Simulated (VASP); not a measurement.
## MgO2 under changes of volume

One of the cells (10.598 Å³/atom); the others are scaled copies at fixed shape and fractional positions:

```xyz
3
Lattice="1.6154 0.9326 3.5171 -1.6154 0.9326 3.5171 0.0000 -1.8653 3.5171" Properties=species:S:1:pos:R:3 pbc="T T T"
Mg    0.0000    0.0000    0.0000
O     0.0000    0.0000    6.0271
O     0.0000    0.0000    4.5243
```

The cell comes from a database or a generator and needn't be the stable form of this composition.

```yaml
Program: VASP 6.6.1
Functional: PBEsol
Potentials_or_basis: VASP PAW PBE potentials, release 64 (Mg, O)
Cutoff: 520 eV
k_mesh: 10 × 10 × 10
Occupations: fermi-dirac, width 0.05 eV
Spin: no spin polarisation
```

```tsv
volume (Å³/atom)	energy over the lowest point (meV/atom)	pressure (GPa)	gap on the mesh (eV)	largest force (eV/Å)
9.766	2.93	3.6	2.59	0.205
9.974	0.00	0.4	2.46	0.089
10.182	0.98	-2.5	2.33	0.020
10.598	13.14	-7.3	2.09	0.217
10.805	?	?	?	?
11.013	36.66	-11.2	1.87	0.389
```

Question: What does the run at 10.805 Å³/atom give?

Answer: Energy over the lowest point 23.62 meV/atom; pressure -9.4 GPa; gap on the mesh 1.98 eV; largest force 0.305 eV/Å.

Worked out: A Birch-Murnaghan fit of order 3 (a polynomial in V^(-2/3)) to the other rows has its minimum at 10.02 Å³/atom with B0 = V·E''(V) = 141 GPa and B' = 4.1 at fixed shape and positions, which overstates the stiffness. It gives 23.59 meV/atom at 10.805 Å³/atom, against the run's 23.62, and -dE/dV = -9.1 GPa, against -9.4. A straight line through the other rows of the gap, of slope -6 eV per unit of ln V (its deformation potential), gives 1.98 eV, against the run's 1.98.

Energies are extrapolated to zero smearing.

Caveats: the PAW data sets were made with another functional, which shifts forces and pressure a little.

A mesh can miss the band edges.

Cost: 6 timed runs behind this (PBEsol equation of state; inputs of 3 atoms) needed 43 to 47 s of wall time each (median 45 s), on one MPI rank of Intel Xeon Platinum 8488C (Sapphire Rapids). Launch command: `mpirun -np 1 vasp_std > vasp.out`. The hosts were shared with other jobs.
